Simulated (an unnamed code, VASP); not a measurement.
# Li (linear Li chain) in two plane-wave programs, part 2 of 2

Aim: how closely do two programs agree when they are given the same cell, functional and k mesh? The structure shown is the end of the unnamed-code relaxation below.

VASP 6.6.1 and the unnamed code.

So far: Set-up; the unnamed code: relaxation, PBE; VASP: single point, PBE, pair 1; Differences.

## Step 6: VASP: single point, PBE, pair 2

Level of this step: PBE, zero-moment start; plane waves and PAW (Li_sv) (VASP).

The same cell, functional, mesh and smearing now go to VASP, with its own data sets.

The input, INCAR:

```
SYSTEM = Li
PREC = Accurate
ENCUT = 750
EDIFF = 1E-06
NELM = 200
ISMEAR = -1
SIGMA = 0.05
LREAL = .FALSE.
ALGO = Normal
GGA = PE
NBANDS = 8
ISPIN = 2
MAGMOM = -0
LORBIT = 11
LWAVE = .FALSE.
LCHARG = .FALSE.
ISIF = 2
LASPH = .TRUE.
GGA_COMPAT = .FALSE.
```

The input, POSCAR:

```
Li
1.0
    7.5000000000      0.0000000000      0.0000000000
    0.0000000000      7.5000000000      0.0000000000
    0.0000000000      0.0000000000      3.0114145677
Li
1
Direct
    0.5000000000      0.5000000000      0.0000000000
```

The input, KPOINTS:

```
Automatic mesh
0
Gamma
1 1 34
0 0 0
```

The projector-augmented-wave data sets are Li_sv (PBE family, release 64).

Launch:

```sh
mpirun -np 1 vasp_std
```

Numbers of over 12 decimals in the logs are rounded to 6 here.

Log:

```text
[... set-up lines as in an earlier step ...]
 entering main loop
       N       E                     dE             d eps       ncg     rms          rms(c)
DAV:   1     0.388774484997E+01    0.38877E+01   -0.15668E+03   576   0.230E+02
DAV:   2     0.827316495350E+00   -0.30604E+01   -0.30442E+01   784   0.245E+01
DAV:   3    -0.854636425316E+00   -0.16820E+01   -0.16730E+01   960   0.193E+01
DAV:   4    -0.937113752052E+00   -0.82477E-01   -0.82465E-01   720   0.524E+00
[...]
DAV:  12    -0.944069472063E+00   -0.44784E-05   -0.31856E-06   720   0.109E-02    0.193E-03
DAV:  13    -0.944075044110E+00   -0.55720E-05   -0.90218E-06   672   0.104E-02    0.125E-03
DAV:  14    -0.944075533614E+00   -0.48950E-06   -0.12250E-06   792   0.448E-03
   1 F= -.94407553E+00 E0= -.94131047E+00  d E =-.553012E-02  mag=     0.0000
```

OUTCAR, selected parts (step 6):

```text
  Total       -0.3421537     -0.3421537      0.0256011      0.0000000      0.0000000      0.0000000
  in kB       -3.2362254     -3.2362254      0.2421453      0.0000000      0.0000000      0.0000000
  external PRESSURE =      -2.0767685 kB  Pullay stress =       0.0000000 kB

  FREE ENERGIE OF THE ION-ELECTRON SYSTEM (eV)
  ---------------------------------------------------
  free  energy   TOTEN  =        -0.9440755336 eV

  energy  without entropy=       -0.9385454133  energy(sigma->0) =       -0.94131047

 magnetization (x)
# of ion       s       p       d       tot
------------------------------------------
    1       -0.000  -0.000   0.000  -0.000

[... 1 part as in an earlier step ...]

[... 3 further parts left out ...]
[key lines of the parts left out:]
E-fermi :  -2.8395
```

This run allows spin, but its moments start at zero, where symmetry between the spins tends to hold them. Its electron count is odd, so without a moment it is a metal by construction.

## Step 7: Differences

Both answers:

| quantity | unnamed code | VASP | difference |
| --- | --- | --- | --- |
| pressure (GPa) | -0.19 | -0.21 | +0.02 |

## Step 8: unnamed code: relaxation, PBEsol

This run makes the geometry at which the two programs are then compared. The cell compared in this pair holds 170.50 Å³, against 169.39 Å³ for the pair before.

The structure compared here is the end of the unnamed-code relaxation.

The input, input.yaml:

```yaml
crystal:
  lattice:
    - [7.5, 0.0, 0.0]
    - [0.0, 7.5, 0.0]
    - [0.0, 0.0, 2.3808]
  atoms:
    - { symbol: Li, position: [0.5, 0.5, 0.0], spin: 0.5 }
magnetization:
  spin_polarized: true
kpoints:
  mp_grid: { grid: [1, 1, 34] }
scf:
  occupations: { method: fermi_dirac, width: 0.05 }
hamiltonian:
  xc: pbesol
relax:
  cell: { fix: [a, b, alpha, beta, gamma] }
  max_steps: 60
```

Launch:

```sh
dft run input.yaml --threads 4 --pin off --max-ram 8192MiB --backend cpu --events-out ev --progress --plain --runs-dir out
```

Log:

```text
[...]
Crystal: 1 atoms, lattice volume = 133.920 Å³
Basis set: ecut = 420 eV, 2599 PW (Γ), exchange–correlation on 108×108×32 points (8 copies of the dense FFT grid, shifted against one another)
Bands: 6, of which v1, the nominal top of the filled ones, is band 2 counted from 1 (1 counted from 0)
Symmetry: 16 space group operations
[...]
-0.331558       0.000000       0.000000
        0.000000      -0.331558       0.000000
        0.000000       0.000000       0.036046
  P = ⅓ Tr σ = -0.2090 GPa (-2.090 kbar)
--- Relaxed structure (8 steps of the walk, 8 accepted, 1 SCFs on fresh bases) ---
[...]
cell:  # Å, volume = 170.5013 Å³
    - [7.5, 0.0, 0.0]
    - [0.0, 7.5, 0.0]
    - [0.0, 0.0, 3.031134]
  atoms:
    - { symbol: Li, position: [0.5, 0.5, 0.0] }
[key lines of the parts left out:]
SCF converged after 12 iterations
Magnetization: -0.0000 μB (1.5000 up, 1.5000 down)
Free energy (F): -201.986473 eV
Fermi energy:    -2.775216 eV
```

Wall time 6.8 s (4 threads of Arm Neoverse V1, shared host).

## Step 9: VASP: single point, PBEsol

The same cell, functional, mesh and smearing now go to VASP, with its own data sets.

INCAR, as its differences from that of step 6:

```diff
@@ -9,3 +9,3 @@
 ALGO = Normal
-GGA = PE
+GGA = PS
 NBANDS = 8
```

POSCAR, as its differences from that of step 6:

```diff
@@ -4,3 +4,3 @@
     0.0000000000      7.5000000000      0.0000000000
-    0.0000000000      0.0000000000      3.0114145677
+    0.0000000000      0.0000000000      3.0311336073
 Li
```

KPOINTS is that of step 6.

Launch:

```sh
mpirun -np 1 vasp_std
```

Log:

```text
[banner, memory and clock lines left out]
running    1 mpi-ranks, on    1 nodes
[...]
|                                                                             |
|               ----> ADVICE to this user running VASP <----                  |
|                                                                             |
|     You enforced a specific xc type in the INCAR file but a different       |
|     [... a line on the potential file left out ...]
|     I HOPE YOU KNOW WHAT YOU ARE DOING!                                     |
|                                                                             |

 LDA part: xc-table for (Slater+PW92), standard interpolation
 POSCAR, INCAR and KPOINTS ok, starting setup
[...]
entering main loop
       N       E                     dE             d eps       ncg     rms          rms(c)
DAV:   1     0.371852348490E+01    0.37185E+01   -0.15400E+03   576   0.227E+02
DAV:   2     0.972431555643E+00   -0.27461E+01   -0.27453E+01   736   0.243E+01
DAV:   3    -0.876937529107E+00   -0.18494E+01   -0.18344E+01  1016   0.200E+01
DAV:   4    -0.948906509838E+00   -0.71969E-01   -0.71964E-01   672   0.539E+00
[...]
DAV:  13    -0.955280216150E+00   -0.10496E-04   -0.15956E-05   792   0.118E-02    0.317E-03
DAV:  14    -0.955282115760E+00   -0.18996E-05   -0.42259E-06   840   0.875E-03    0.108E-03
DAV:  15    -0.955282291389E+00   -0.17563E-06   -0.11412E-07   728   0.239E-03
   1 F= -.95528229E+00 E0= -.95251312E+00  d E =-.553835E-02  mag=     0.0000
```

From OUTCAR (step 9):

```text
  Total       -0.3689133     -0.3689133      0.0246547      0.0000000      0.0000000      0.0000000
  in kB       -3.4666285     -3.4666285      0.2316772      0.0000000      0.0000000      0.0000000
  external PRESSURE =      -2.2338600 kB  Pullay stress =       0.0000000 kB

  FREE ENERGIE OF THE ION-ELECTRON SYSTEM (eV)
  ---------------------------------------------------
  free  energy   TOTEN  =        -0.9552822914 eV

  energy  without entropy=       -0.9497439457  energy(sigma->0) =       -0.95251312

[... 3 parts as in an earlier step ...]

[... 2 further parts left out ...]
[key lines of the parts left out:]
E-fermi :  -2.8220
```

## Step 10: Differences

Both answers:

| quantity | unnamed code | VASP | difference |
| --- | --- | --- | --- |
| pressure (GPa) | -0.21 | -0.22 | +0.01 |

## Step 11: What came out

```
difference in pressure (single point, PBE, pair 1) : 0.016 GPa
difference in pressure (single point, PBE, pair 2) : 0.016 GPa
difference in pressure (single point, PBEsol)      : 0.014 GPa
```

In words: The difference in pressure is 0.016 GPa (single point, PBE, pair 1), within the 1 GPa picked in this series as the mark of a large difference. Such differences can come from data sets, numerical settings and the points named under the comparisons, not from the functional's error against experiment.

[Lines on the potential files, build, host, timing and source positions are cut from VASP's logs without a mark.]

[Logs are printed without paths, hosts, clocks, repeated set-up lines and the standing remarks that a program may print on its own settings, such as how far it seeks lower states.]

[Hosts, paths, dates, database ids (printed as entryN), source tags and the programs' standing remarks are cut or masked in the printed files.]

[VASP runs that did not converge can be left out without a line of their own.]
